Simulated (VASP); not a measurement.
```yaml
crystal:
  lattice:
    - [0.00000, 3.04994, 3.04994]
    - [3.04994, 0.00000, 3.04994]
    - [3.04994, 3.04994, 0.00000]
  atoms:
    - { symbol: Pb, position: [0.00000, 0.00000, 0.00000] }
    - { symbol: Se, position: [0.50000, 0.50000, 0.50000] }
```

Method: PBEsol GGA, VASP's PBE PAW potentials (set 64) (plane waves; VASP). Settings: 480 eV cut-off, 8×8×8 Γ-centred mesh, Gaussian smearing of 0.050 eV, potentials Pb_d Se.

Stress in GPa, positive for a compressed cell; the cube axes lie along x, y and z, and the ions stay on their sites.

| strain | σxx | σyy | σzz |
|---|---|---|---|
| none | 0.08 | 0.08 | 0.08 |
| εxx = +0.5 % | -0.60 | 0.02 | 0.02 |
| εxx = -1.5 %, εyy = -1.5 %, εzz = -1.5 % | 2.71 | 2.71 | 2.71 |

Fit C11 and C12 to these rows, and predict the stress for εxx = +4.0 %.

Least squares on Δσ_i = −C11 ε_i − C12 (ε_j + ε_k) over all components shown gives C11 = 141 GPa and C12 = 17 GPa, and so σxx, σyy, σzz = -5.56, -0.60, -0.60 GPa. The run gave -4.22, -0.38, -0.38 GPa; the difference holds the non-linear terms and numerical noise.

Left out are shears, moved atoms, failed runs and, from the fit, strains over 2.5 %.

The compound is PbSe in the rock salt structure.
